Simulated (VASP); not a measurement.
Computed with PBEsol GGA, VASP's PBE PAW potentials (set 64) (plane waves; VASP).

VASP input:

### POSCAR
```
AuZn
1
    3.1500500000     0.0000000000     0.0000000000
    0.0000000000     3.1500500000     0.0000000000
    0.0000000000     0.0000000000    21.0251000000
Zn Au
4 4
Direct
  0.5419200000   0.5313650000   0.2411740000
  0.4849320000   0.4731390000   0.3850860000
  0.5001000000   0.5132440000   0.5382170000
  0.5241050000   0.4830220000   0.6852590000
 -0.0291850000  -0.0239640000   0.3165370000
 -0.0376960000   0.0242960000   0.4658540000
 -0.0004630000  -0.0009640000   0.6092900000
  0.0162870000  -0.0001390000   0.7585820000
```

File KPOINTS:
```
Automatic mesh
0
Gamma
5 5 1
0 0 0
```

INCAR:
```
# general
SYSTEM  = AuZn
PREC    = Accurate
ENCUT   = 300   # plane-wave cut-off (eV)
LREAL   = F
LASPH   = T

# electronic loop
EDIFF   = 1E-6   # SCF stop (eV)
NELM    = 100   # most electronic steps
ALGO    = Normal   # blocked Davidson
LMAXMIX = 6

# smearing
ISMEAR  = 1
SIGMA   = 0.2   # width (eV)

# functional
GGA     = PS

# ions
ISIF    = 2   # forces and stress, cell fixed

# output
LWAVE   = F
LCHARG  = F

# other
LDIPOL  = T
IDIPOL  = 3
DIPOL   = 0.5 0.5 0.5
```

POTCAR, in this order: Zn Au (PBE.64 set). Program: vasp_std.

The resulting files:

File OUTCAR:
```
 ion  position               nearest neighbor table
   1  0.542  0.531  0.241-   5 2.51   5 2.72   5 2.78   5 2.97   2 3.04
   2  0.485  0.473  0.385-   5 2.62   5 2.63   6 2.67   5 2.67   5 2.69   6 2.76   6 2.86   6 2.93
                             1 3.04
   3  0.500  0.513  0.538-   6 2.61   6 2.65   7 2.66   7 2.66   7 2.71   7 2.71   6 2.75   6 2.79
  LATTYP: Found a simple tetragonal cell.
 ALAT       =     3.1500500000
 C/A-ratio  =     6.6745289757
 Subroutine PRICEL returns:
 Original cell was already a primitive cell.
 Subroutine GETGRP returns: Found  1 space group operations
The static configuration has the point symmetry C_1 .
The dynamic configuration has the point symmetry C_1 .
 Subroutine INISYM returns: Found  1 space group operations
 Subroutine IBZKPT returns following result:
 Found     13 irreducible k-points:

 Following reciprocal coordinates:
            Coordinates               Weight
  0.000000  0.000000  0.000000      1.000000
  0.200000  0.000000  0.000000      2.000000
  0.000000  0.200000  0.000000      2.000000
  0.400000  0.000000  0.000000      2.000000
  0.000000  0.400000  0.000000      2.000000
  0.200000  0.200000  0.000000      2.000000
 -0.200000  0.200000  0.000000      2.000000
  0.400000  0.200000  0.000000      2.000000
 -0.200000  0.400000  0.000000      2.000000
 -0.400000  0.200000  0.000000      2.000000
  0.200000  0.400000  0.000000      2.000000
  0.400000  0.400000  0.000000      2.000000
 -0.400000  0.400000  0.000000      2.000000
   k-points           NKPTS =     13   k-points in BZ     NKDIM =     13   number of bands    NBANDS=     55
   number of dos      NEDOS =    301   number of ions     NIONS =      8
   total plane-waves  NPLWV =  38880
   dimension x,y,z NGX =    18 NGY =   18 NGZ =  120
   dimension x,y,z NGXF=    36 NGYF=   36 NGZF=  240
   ions per type =               4   4
   PREC   = accura    normal or accurate (medium, high low for compatibility)
   ISTART =      0    job   : 0-new  1-cont  2-samecut
   ICHARG =      2    charge: 1-file 2-atom 10-const
   ISPIN  =      1    spin polarized calculation?
   LNONCOLLINEAR =      F non collinear calculations
   LSORBIT =      F    spin-orbit coupling
   INIWAV =      1    electr: 0-lowe 1-rand  2-diag
   ENCUT  =  300.0 eV  22.05 Ry    4.70 a.u.   4.45  4.45 29.69*2*pi/ulx,y,z
   NELM   =    100;   NELMIN=  2; NELMDL= -5     # of ELM steps
   EDIFF  = 0.1E-05   stopping-criterion for ELM
   LREAL  =      F    real-space projection
   NLSPLINE    = F    spline interpolate recip. space projectors
   LMAXMIX     =    6 max onsite mixed and CHGCAR
   VOSKOWN=      0    Vosko Wilk Nusair interpolation
   EDIFFG = 0.1E-04   stopping-criterion for IOM
   NSW    =      0    number of steps for IOM
   NBLOCK =      1;   KBLOCK =      1    inner block; outer block
   IBRION =     -1    ionic relax: 0-MD 1-quasi-New 2-CG
   NFREE  =      0    steps in history (QN), initial steepest desc. (CG)
   ISIF   =      2    stress and relaxation
   ISYM   =      2    0-nonsym 1-usesym 2-fastsym
   TEIN   =    0.0    initial temperature
   TEBEG  =    0.0;   TEEND  =   0.0 temperature during run
   SMASS  =  -3.00    Nose mass-parameter (am)
   PSTRESS=    0.0 pullay stress
   NELECT =      92.0000    total number of electrons
   EFERMI =   0.00;   METHOD = LEGACY
   ISMEAR =     1;   SIGMA  =   0.20  broadening in eV -4-tet -1-fermi 0-gaus
   IALGO  =     38    algorithm
   LDIAG  =      T    sub-space diagonalisation (order eigenvalues)
   IMIX   =      4    mixing-type and parameters
     AMIX     =   0.40;   BMIX     =  1.00
     AMIX_MAG =   1.60;   BMIX_MAG =  1.00
     AMIN     =   0.10
   GGA     = PS    functional components
   VOSKOWN =     0    Vosko Wilk Nusair interpolation
   LHFCALC =     F    Hartree Fock is set to
...
```

### OSZICAR
```
       N       E                     dE             d eps       ncg     rms          rms(c)
DAV:   1     0.626978174093E+03    0.62698E+03   -0.32205E+04  1486   0.133E+03
DAV:   2     0.403276987267E+02   -0.58665E+03   -0.55573E+03  1490   0.358E+02
DAV:   3    -0.223246099231E+02   -0.62652E+02   -0.60689E+02  1558   0.125E+02
DAV:   4    -0.240470041855E+02   -0.17224E+01   -0.17129E+01  1599   0.225E+01
DAV:   5    -0.240750871863E+02   -0.28083E-01   -0.28077E-01  1881   0.219E+00    0.166E+01
DAV:   6    -0.226390685604E+02    0.14360E+01   -0.12301E+01  1948   0.389E+01    0.117E+01
DAV:   7    -0.370094669028E+02   -0.14370E+02   -0.79022E+01  2234   0.123E+02    0.177E+01
DAV:   8    -0.219050336256E+02    0.15104E+02   -0.65530E+01  2358   0.685E+01    0.448E+00
DAV:   9    -0.221116257613E+02   -0.20659E+00   -0.51340E+00  1868   0.246E+01    0.189E+00
DAV:  10    -0.219434645136E+02    0.16816E+00   -0.26093E+00  1797   0.177E+01    0.108E+00
DAV:  11    -0.219436288769E+02   -0.16436E-03   -0.21292E-01  1581   0.387E+00    0.709E-01
DAV:  12    -0.219408951082E+02    0.27338E-02   -0.49731E-02  1705   0.245E+00    0.511E-01
DAV:  13    -0.219405045498E+02    0.39056E-03   -0.62841E-03  1770   0.108E+00    0.318E-01
DAV:  14    -0.219402597213E+02    0.24483E-03   -0.25610E-03  1762   0.646E-01    0.182E-01
DAV:  15    -0.219397609764E+02    0.49874E-03   -0.19671E-03  1685   0.623E-01    0.101E-01
DAV:  16    -0.219397017068E+02    0.59270E-04   -0.81160E-04  1602   0.286E-01    0.736E-02
DAV:  17    -0.219397028912E+02   -0.11844E-05   -0.19701E-04  1553   0.109E-01    0.554E-02
DAV:  18    -0.219396709830E+02    0.31908E-04   -0.88746E-05  1732   0.116E-01    0.180E-02
DAV:  19    -0.219396643063E+02    0.66767E-05   -0.23410E-05  1682   0.100E-01    0.743E-03
DAV:  20    -0.219396679624E+02   -0.36561E-05   -0.99684E-06  1494   0.247E-02    0.478E-03
DAV:  21    -0.219396824501E+02   -0.14488E-04   -0.52970E-06  1091   0.344E-02    0.441E-03
DAV:  22    -0.219396940532E+02   -0.11603E-04   -0.13598E-06  1015   0.178E-02    0.282E-03
DAV:  23    -0.219397017416E+02   -0.76884E-05   -0.16810E-06  1029   0.155E-02    0.331E-03
DAV:  24    -0.219397093344E+02   -0.75928E-05   -0.10420E-06  1015   0.849E-03    0.186E-03
DAV:  25    -0.219397118637E+02   -0.25294E-05   -0.49927E-07  1020   0.732E-03    0.890E-04
DAV:  26    -0.219397124434E+02   -0.57969E-06   -0.88583E-08   937   0.344E-03
   1 F= -.21939712E+02 E0= -.21934118E+02  d E =-.167822E-01
```

File OUTCAR:
```
------------------------ aborting loop because EDIFF is reached ----------------------------------------
  FORCE on cell =-STRESS in cart. coord.  units (eV):
  Direction    XX          YY          ZZ          XY          YZ          ZX
  --------------------------------------------------------------------------------------
  Total       -2.7931070     -2.6975686     -2.2345796      0.2151859      0.6134754      0.0627891
  in kB      -21.4498961    -20.7162008    -17.1606388      1.6525381      4.7112351      0.4821939
  external PRESSURE =     -19.7755786 kB  Pullay stress =       0.0000000 kB
  volume of cell :      208.63
      direct lattice vectors                 reciprocal lattice vectors
     3.150050000  0.000000000  0.000000000     0.317455278  0.000000000  0.000000000
     0.000000000  3.150050000  0.000000000     0.000000000  0.317455278  0.000000000
     0.000000000  0.000000000 21.025100000     0.000000000  0.000000000  0.047562199
 POSITION                                       TOTAL-FORCE (eV/Angst)
 -----------------------------------------------------------------------------------
      1.70708      1.67383      5.07071        -0.395599     -0.332368      0.304210
      1.52756      1.49041      8.09647        -0.197903      0.183954      0.466462
      1.57534      1.61674     11.31607        -0.247505     -0.028812     -0.085900
      1.65096      1.52154     14.40764        -0.188543      0.182285      0.369358
      3.05812      3.07456      6.65522         0.530101      0.277581     -0.465301
      3.03131      0.07653      9.79463         0.309986     -0.175705     -0.243046
      3.14859      3.14701     12.81038         0.133960     -0.023914      0.171217
      0.05130      3.14961     15.94926         0.055503     -0.083021     -0.517002
 -----------------------------------------------------------------------------------
    total drift:                               -0.006177      0.006627      0.001553
  FREE ENERGIE OF THE ION-ELECTRON SYSTEM (eV)
  ---------------------------------------------------
  free  energy   TOTEN  =       -21.9397124434 eV

  energy  without entropy=      -21.9229302424  energy(sigma->0) =      -21.93411838
```
(Selected blocks of OUTCAR.)

OUTCAR:
```
 val. band max:        1.9685973160   @ k =   0.4000   0.0000   0.0000

 cond. band min:       2.3308714477   @ k =   0.4000   0.2000   0.0000


 Fermi energy:         2.3170053024

 k-point     1 :       0.0000    0.0000    0.0000
  band No.  band energies     occupation
      1      -8.1362      2.00000
      2      -7.4242      2.00000
      3      -6.2571      2.00000
      4      -5.7251      2.00000
      5      -5.6911      2.00000
      6      -5.5728      2.00000
      7      -5.5048      2.00000
      8      -5.3230      2.00000
      9      -5.2659      2.00000
     10      -5.1772      2.00000
     11      -5.1654      2.00000
     12      -5.1032      2.00000
     13      -5.0928      2.00000
     14      -5.0766      2.00000
     15      -5.0634      2.00000
     16      -5.0473      2.00000
     17      -4.9884      2.00000
     18      -4.9273      2.00000
     19      -4.8704      2.00000
     20      -4.8605      2.00000
     21      -4.8552      2.00000
     22      -4.7739      2.00000
     23      -4.7069      2.00000
     24      -4.6097      2.00000
     25      -3.3571      2.00000
     26      -3.1991      2.00000
     27      -3.0797      2.00000
     28      -3.0466      2.00000
     29      -2.9616      2.00000
     30      -2.8451      2.00000
     31      -2.4901      2.00000
     32      -2.4850      2.00000
     33      -2.4523      2.00000
     34      -2.2917      2.00000
     35      -2.0672      2.00000
     36      -2.0593      2.00000
     37      -1.5823      2.00000
     38      -1.5779      2.00000
     39      -1.5221      2.00000
     40      -1.4694      2.00000
     41      -1.3763      2.00000
     42      -0.9131      2.00000
     43      -0.9114      2.00000
     44      -0.5735      2.00000
     45       0.0334      2.00000
     46       1.0422      2.00000
     47       2.7780     -0.00529
     48       4.5030     -0.00000
     49       5.9505     -0.00000
     50       7.0935      0.00000
     51       7.6948      0.00000
...
```

At this cut-off the stress carries a Pulay error, which pulls relaxed volumes low. The cell holds a wide vacuum, so values per volume refer to the whole cell. Unless said otherwise, spin-orbit coupling is left out, though it shifts the bands of the heavy elements here.

The cell is an eight-layer slab of CsCl-type AuZn with vacuum. Its atoms are displaced from their ideal sites and not relaxed, hence the large forces. The slab is a metal: the "val. band max" and "cond. band min" lines only give the levels next to the Fermi energy on this coarse k-mesh, not a band gap.
